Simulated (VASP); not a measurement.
Computed with PBEsol GGA, VASP's PBE PAW potentials (set 64) (plane waves; VASP).

Gaps are without spin-orbit coupling. The Ta2O5 cell is a high-symmetry tetragonal model with five-coordinate Ta, not the ordinary phase of the oxide, whose gap can differ.

Q: Order these relaxed crystals by band gap, smallest first: BeSe, F-43m (216); BN, F-43m (216); Na2Te, Fm-3m (225); Ta2O5, I4/mmm (139).

A: Ta2O5, I4/mmm (139) (1.59 eV), Na2Te, Fm-3m (225) (2.01 eV), BeSe, F-43m (216) (2.46 eV), BN, F-43m (216) (4.28 eV)
